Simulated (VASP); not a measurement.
Given:

```xyz
2
Lattice="3.9625 0.0000 0.0000 0.0000 3.9625 0.0000 0.0000 0.0000 3.9625" Properties=species:S:1:pos:R:3 pbc="T T T"
Tl     0.0000     0.0000     0.0000
Br     1.9813     1.9813     1.9813
```

Computed with optB86b-vdW, VASP's PBE PAW potentials (set 64) (plane waves; VASP). Settings: 520 eV cut-off, Gaussian smearing of 0.050 eV, potentials Tl_d Br.

Unless said otherwise, spin-orbit coupling is left out, though it shifts the bands of the heavy elements here.

### Question
What does the run give for the band gap (along the path) with the smallest direct gap where there is one?

### Answer

```yaml
band gap (along the path): 1.82 eV
smallest direct gap (along the path): 1.82 eV
```

Only differences to runs with the same potentials and settings are physical.

The compound is TlBr in the CsCl type structure. It was relaxed first.
